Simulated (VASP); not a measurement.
# AsRu (CsCl type) (Pm-3m) in VASP: notebook

The runs below take AsRu (CsCl type) through single point, with PBEsol.

Everything below comes from runs of VASP 6.6.1. Logs are shortened: lines on timing, memory, paths and dates and some standing lists are left out, and cuts for length are marked.

**1. The cell of the first run**

Symmetry: Pm-3m, No. 221, cubic system. Conventional cell: a = 2.880 Å, b = 2.880 Å, c = 2.880 Å, α = 90.00°, β = 90.00°, γ = 90.00°. Within 3.3 Å of Ru (site symmetry m-3m) lie 8 As at 2.49 Å and 6 Ru at 2.88 Å. Within 3.3 Å of As (site symmetry m-3m) lie 8 Ru at 2.49 Å and 6 As at 2.88 Å.

**2. Single point, PBEsol (11.94 Å³/atom)**

File INCAR:

```
SYSTEM = AsRu
ALGO = Normal ; EDIFF = 1E-6
ENCUT = 520 ; GGA = PS
ISIF = 2 ; ISMEAR = -1
LASPH = .TRUE. ; LCHARG = .FALSE.
LREAL = .FALSE. ; LWAVE = .FALSE.
NBANDS = 16 ; NELM = 80
PREC = Accurate ; SIGMA = 0.1
```

File KPOINTS:

```
k-points
0
G
  14 14 14
  0 0 0
```

File POSCAR:

```
AsRu
1.0
    2.8800675618      0.0000000000      0.0000000000
    0.0000000000      2.8800675618      0.0000000000
    0.0000000000      0.0000000000      2.8800675618
Ru As
1 1
Direct
    0.0000000000      0.0000000000      0.0000000000
    0.5000000000      0.5000000000      0.5000000000
```

Potentials or basis: VASP PAW PBE potentials, release 64 (Ru_pv, As).

The run is started by

```bash
cat potpaw_PBE.64/Ru_pv/POTCAR potpaw_PBE.64/As/POTCAR > POTCAR
mpirun -np 1 vasp_std > vasp.out
```

OUTCAR:

```text
SYSTEM = AsRu
   EDIFF = 1E-6
   ENCUT = 520
   GGA = PS
   ISIF = 2
   ISMEAR = -1
   LASPH = .TRUE.
   LREAL = .FALSE.
   NELM = 80
   PREC = Accurate

 ion  position               nearest neighbor table
   1  0.000  0.000  0.000-   2 2.49   2 2.49   2 2.49   2 2.49   2 2.49   2 2.49   2 2.49   2 2.49

   2  0.500  0.500  0.500-   1 2.49   1 2.49   1 2.49   1 2.49   1 2.49   1 2.49   1 2.49   1 2.49

  LATTYP: Found a simple cubic cell.
 ALAT       =     2.8800675618

  Lattice vectors:

 A1 = (   2.8800675618,   0.0000000000,   0.0000000000)
 A2 = (   0.0000000000,   2.8800675618,   0.0000000000)
 A3 = (   0.0000000000,   0.0000000000,   2.8800675618)

Analysis of symmetry for initial positions (statically):
=====================================================================
 Subroutine PRICEL returns:
 Original cell was already a primitive cell.

 Routine SETGRP: Setting up the symmetry group for a
 simple cubic supercell.

 Subroutine GETGRP returns: Found 48 space group operations
 (whereof 48 operations were pure point group operations)
 out of a pool of 48 trial point group operations.

The static configuration has the point symmetry O_h .

Analysis of symmetry for dynamics (positions and initial velocities):
=====================================================================
 Subroutine PRICEL returns:
 Original cell was already a primitive cell.

 Routine SETGRP: Setting up the symmetry group for a
 simple cubic supercell.

 Subroutine GETGRP returns: Found 48 space group operations
 (whereof 48 operations were pure point group operations)
 out of a pool of 48 trial point group operations.

The dynamic configuration has the point symmetry O_h .

 Subroutine INISYM returns: Found 48 space group operations
 (whereof 48 operations are pure point group operations),
 and found     1 'primitive' translations

----------------------------------------------------------------------------------------

                                     Primitive cell

  volume of cell :      23.8896

  direct lattice vectors                    reciprocal lattice vectors
     2.880067562  0.000000000  0.000000000     0.347214077  0.000000000  0.000000000
     0.000000000  2.880067562  0.000000000     0.000000000  0.347214077  0.000000000
     0.000000000  0.000000000  2.880067562     0.000000000  0.000000000  0.347214077

  length of vectors
     2.880067562  2.880067562  2.880067562     0.347214077  0.347214077  0.347214077

  position of ions in fractional coordinates (direct lattice)
[... 68 lines left out ...]
   NGXF,Y,Z  is equivalent  to a cutoff of  27.71, 27.71, 27.71 a.u.
 SYSTEM =  AsRu
   PREC   = accura    normal or accurate (medium, high low for compatibility)
   ISTART =      0    job   : 0-new  1-cont  2-samecut
   ICHARG =      2    charge: 1-file 2-atom 10-const
   ISPIN  =      1    spin polarized calculation?
   LNONCOLLINEAR =      F non collinear calculations
   LSORBIT =      F    spin-orbit coupling
   LASPH  =      T    aspherical Exc in radial PAW
   ENCUT  =  520.0 eV  38.22 Ry    6.18 a.u.   5.36  5.36  5.36*2*pi/ulx,y,z
   NELM   =     80;   NELMIN=  2; NELMDL= -5     # of ELM steps
   EDIFF  = 0.1E-05   stopping-criterion for ELM
   LREAL  =      F    real-space projection
[... 7 lines left out ...]
   TEBEG  =    0.0;   TEEND  =   0.0 temperature during run
   PSTRESS=    0.0 pullay stress
   NELECT =      19.0000    total number of electrons
   NUPDOWN=      -1.0000    fix difference up-down
   EMIN   =  10.00;   EMAX   =-10.00  energy-range for DOS
   EFERMI =   0.00;   METHOD = LEGACY
   ISMEAR =    -1;   SIGMA  =   0.10  broadening in eV -4-tet -1-fermi 0-gaus
   EFERMI_NEDOS =   21; number of points for ismear=-14 and -15
   IALGO  =     38    algorithm
   IMIX   =      4    mixing-type and parameters
     AMIX     =   0.40;   BMIX     =  1.00
     AMIX_MAG =   1.60;   BMIX_MAG =  1.00
  volume/ion in A,a.u.               =      11.94        80.61
  Fermi-wavevector in a.u.,A,eV,Ry     =   1.516783  2.866304 31.301967  2.300630
  Thomas-Fermi vector in A             =   2.626126
   LORBIT       =      0    0 simple, 1 ext, 2 COOP (PROOUT), +10 PAW based schemes
   GGA     = PS    functional components
   LHFCALC =     F    Hartree Fock is set to
   AEXX    =    0.0000 exact exchange contribution
   IVDW    =     0    specifies the selected vdW correction
   LEPSILON=     F    determine dielectric tensor
   LRPA    =     F    only Hartree local field effects (RPA)
 non-spin polarized calculation
  energy-cutoff  :      520.00
  volume of cell :       23.89
 maximum number of plane-waves:       660
 NGX is ok and might be reduce to    24
   NGX = 11   NGY = 11   NGZ = 11

 number of electron      19.0000004 magnetization

 Free energy of the ion-electron system (eV)
  ---------------------------------------------------
  ext. energy  EPLUGINS =         0.00000000
  ---------------------------------------------------
  free energy    TOTEN  =       -14.74323558 eV

  energy without entropy =      -14.68660731  energy(sigma->0) =      -14.71492144

 E-fermi :  14.4306     XC(G=0): -14.0212

 val. band max:       14.4146462810   @ k =   0.3571   0.3571   0.1429
 cond. band min:      14.4422554595   @ k =   0.3571   0.2143   0.0714
 fundamental gap:      0.0276091786
 Fermi energy:        14.4306250914

 k-point     1 :       0.0000    0.0000    0.0000
  band No.  band energies     occupation
      1     -28.9649      2.00000
      2     -28.9649      2.00000
      3     -28.9649      2.00000
      4      -2.5781      2.00000
      5       8.3923      2.00000
      6       8.3923      2.00000
[... 433 lines left out ...]
      3     -28.9250      2.00000
      4       0.1434      2.00000
      5       6.0553      2.00000
      6       8.5771      2.00000
[... 8 lines left out ...]
     15      24.9891      0.00000
     16      27.3268      0.00000

 [... further k-points ...]
[... 5 lines left out ...]
  --------------------------------------------------------------------------------------
  -------------------------------------------------------------------------------------
  Total        8.0487095      8.0487095      8.0487095      0.0000000      0.0000000      0.0000000
  in kB      539.7949406    539.7949406    539.7949406      0.0000000      0.0000000      0.0000000
  external PRESSURE =     539.7949406 kB  Pullay stress =       0.0000000 kB

 VOLUME and BASIS-vectors are now :
 -----------------------------------------------------------------------------
  energy-cutoff  :      520.00
  volume of cell :       23.89
      direct lattice vectors                 reciprocal lattice vectors
     2.880067562  0.000000000  0.000000000     0.347214077  0.000000000  0.000000000
     0.000000000  2.880067562  0.000000000     0.000000000  0.347214077  0.000000000
     0.000000000  0.000000000  2.880067562     0.000000000  0.000000000  0.347214077

 POSITION                                       TOTAL-FORCE (eV/Angst)
 -----------------------------------------------------------------------------------
      0.00000      0.00000      0.00000         0.000000      0.000000      0.000000
      1.44003      1.44003      1.44003         0.000000      0.000000      0.000000
 -----------------------------------------------------------------------------------
    total drift:                                0.000000      0.000000      0.000000

  FREE ENERGIE OF THE ION-ELECTRON SYSTEM (eV)
  ---------------------------------------------------
  free  energy   TOTEN  =       -14.7432355836 eV

  energy  without entropy=      -14.6866073064  energy(sigma->0) =      -14.71492144
```

OSZICAR:

```text
N       E                     dE             d eps       ncg     rms          rms(c)
DAV:   1     0.140285023626E+03    0.14029E+03   -0.10316E+04  3864   0.115E+03
DAV:   2    -0.127441437703E+02   -0.15303E+03   -0.14911E+03  4424   0.333E+02
DAV:   3    -0.152909986093E+02   -0.25469E+01   -0.25327E+01  4680   0.445E+01
DAV:   4    -0.152986872684E+02   -0.76887E-02   -0.76874E-02  4744   0.264E+00
DAV:   5    -0.152987428505E+02   -0.55582E-04   -0.55581E-04  4712   0.180E-01    0.208E+01
DAV:   6    -0.148589297971E+02    0.43981E+00   -0.23761E+00  4160   0.160E+01    0.766E+00
DAV:   7    -0.147696531122E+02    0.89277E-01   -0.34735E-01  4016   0.653E+00    0.601E+00
DAV:   8    -0.147433404761E+02    0.26313E-01   -0.62138E-02  4312   0.238E+00    0.288E-01
DAV:   9    -0.147432868346E+02    0.53641E-04   -0.73706E-04  4576   0.248E-01    0.175E-01
DAV:  10    -0.147432404100E+02    0.46425E-04   -0.24624E-04  4280   0.174E-01    0.327E-02
DAV:  11    -0.147432362865E+02    0.41235E-05   -0.55492E-06  4728   0.287E-02    0.777E-03
DAV:  12    -0.147432355836E+02    0.70293E-06   -0.37175E-07  2376   0.577E-03
   1 F= -.14743236E+02 E0= -.14714921E+02  d E =-.566283E-01
```

stdout:

```text
POSCAR found type information on POSCAR RuAs
 POSCAR found :  2 types and       2 ions
 scaLAPACK will be used
 -----------------------------------------------------------------------------
|                                                                             |
|                                                                             |
|     You enforced a specific xc type in the INCAR file but a different       |
|     I HOPE YOU KNOW WHAT YOU ARE DOING!                                     |
|                                                                             |
 -----------------------------------------------------------------------------

 LDA part: xc-table for (Slater+PW92), standard interpolation
 POSCAR, INCAR and KPOINTS ok, starting setup
 FFT: planning ... GRIDC
 FFT: planning ... GRID_SOFT
 FFT: planning ... GRID
 WAVECAR not read
 entering main loop
```

It took 61 s on 1 thread of AMD EPYC 7R13, shared host; peak memory 0.14 GiB.

Results:

| Item | Value |
| --- | --- |
| Free energy | -14.7432 eV |
| Pressure | 54.0 GPa |
| Band gap on the k mesh | zero (an odd number of electrons rules out a gap without spin polarisation) |

Levels at points of the mesh, in eV from the Fermi level:
```
           k point  band 6  band 7  band 8  band 9  band 10  band 11  band 12  band 13
(0.00, 0.00, 0.00)   -6.04   -1.52   -1.52   -1.52     0.14     0.14     0.14     8.18
(0.50, 0.00, 0.00)   -5.18   -4.79   -4.79   -1.29     0.42     5.69     6.86     6.86
(0.50, 0.50, 0.00)   -6.60   -5.36   -3.14   -3.14     0.14     0.87     3.14     4.40
(0.50, 0.50, 0.50)   -9.15   -8.92    0.27    0.27     2.67     2.67     2.67     5.20
```

Caveat: the cell stands under pressure; the PAW data sets were made with another functional, which shifts forces and pressure a little.

**3. Single point, PBEsol (11.94 Å³/atom)**

File INCAR:

```
PREC     = Accurate       # precision mode
ENCUT    = 520            # plane-wave cutoff, eV
EDIFF    = 1E-7           # SCF threshold, eV
ISMEAR   = -1             # smearing method
SIGMA    = 0.1            # smearing width, eV
LREAL    = F              # projectors in reciprocal space
LASPH    = T              # aspherical terms in the spheres
NELM     = 60             # most SCF steps
ALGO     = Normal         # electronic algorithm
ISIF     = 2              # what is computed and relaxed
LWAVE    = F              # write WAVECAR
LCHARG   = T              # write CHGCAR
GGA      = PS             # functional
LELF     = T              # ELF
LVHAR    = T            
NBANDS   = 16             # bands
```

File KPOINTS:

```
regular mesh
0
Gamma
  14 14 14
```

POSCAR is that of step 2.

Potentials or basis: VASP PAW PBE potentials, release 64 (Ru_pv, As).

The run is started by

```bash
cat potpaw_PBE.64/Ru_pv/POTCAR potpaw_PBE.64/As/POTCAR > POTCAR
mpirun -np 1 vasp_std > vasp.out
```

It took 66 s on 1 thread of AMD EPYC 7R13, shared host; peak memory 0.15 GiB.

It converged, with:

```
Free energy            : -14.7432 eV
Pressure               : 54.0 GPa
Band gap on the k mesh : zero (an odd number of electrons rules out a gap without spin polarisation)
```

Levels at points of the mesh, in eV from the Fermi level:
```
           k point  band 6  band 7  band 8  band 9  band 10  band 11  band 12  band 13
(0.00, 0.00, 0.00)   -6.04   -1.52   -1.52   -1.52     0.14     0.14     0.14     8.18
(0.50, 0.00, 0.00)   -5.18   -4.79   -4.79   -1.29     0.42     5.69     6.86     6.86
(0.50, 0.50, 0.00)   -6.60   -5.36   -3.14   -3.14     0.14     0.87     3.14     4.40
(0.50, 0.50, 0.50)   -9.15   -8.92    0.27    0.27     2.67     2.67     2.67     5.20
```

Caveat: the cell stands under pressure; the PAW data sets were made with another functional, which shifts forces and pressure a little.

**4. Single point, PBEsol (13.35 Å³/atom)**

This run uses another cell than the first one, of 13.35 Å³/atom.

File INCAR:

```
SYSTEM = AsRu
ALGO = Normal ; EDIFF = 1E-7
ENCUT = 520 ; GGA = PS
ISIF = 2 ; ISMEAR = -1
LASPH = .TRUE. ; LCHARG = .FALSE.
LREAL = .FALSE. ; LWAVE = .FALSE.
NBANDS = 16 ; NELM = 60
PREC = Accurate ; SIGMA = 0.1
```

File KPOINTS:

```
k-points
0
G
  14 14 14
  0 0 0
```

File POSCAR:

```
AsRu
1.0
    2.9888507965      0.0000000000      0.0000000000
    0.0000000000      2.9888507965      0.0000000000
    0.0000000000      0.0000000000      2.9888507965
Ru As
1 1
Direct
    0.0000000000      0.0000000000      0.0000000000
    0.5000000000      0.5000000000      0.5000000000
```

The run is started by

```bash
cat potpaw_PBE.64/Ru_pv/POTCAR potpaw_PBE.64/As/POTCAR > POTCAR
mpirun -np 1 vasp_std > vasp.out
```

Wall time 58 s (1 thread of AMD EPYC 7R13, shared host); peak memory 0.15 GiB.

The run converged. Its results:

| Quantity | Value |
| --- | --- |
| Free energy | -15.2992 eV |
| Pressure | 13.3 GPa |
| Band gap on the k mesh | zero (an odd number of electrons rules out a gap without spin polarisation) |

Levels at points of the mesh, in eV from the Fermi level:
| k point | band 7 | band 8 | band 9 | band 10 | band 11 | band 12 |
| --- | --- | --- | --- | --- | --- | --- |
| (0.00, 0.00, 0.00) | -1.22 | -1.22 | -1.22 | 0.22 | 0.22 | 0.22 |
| (0.50, 0.00, 0.00) | -4.05 | -4.05 | -1.03 | 0.39 | 6.01 | 6.01 |
| (0.50, 0.50, 0.00) | -4.53 | -2.58 | -2.58 | 0.16 | 0.43 | 2.93 |
| (0.50, 0.50, 0.50) | -7.91 | 0.26 | 0.26 | 2.71 | 2.71 | 2.71 |

Caveat: the cell stands under pressure; the PAW data sets were made with another functional, which shifts forces and pressure a little.
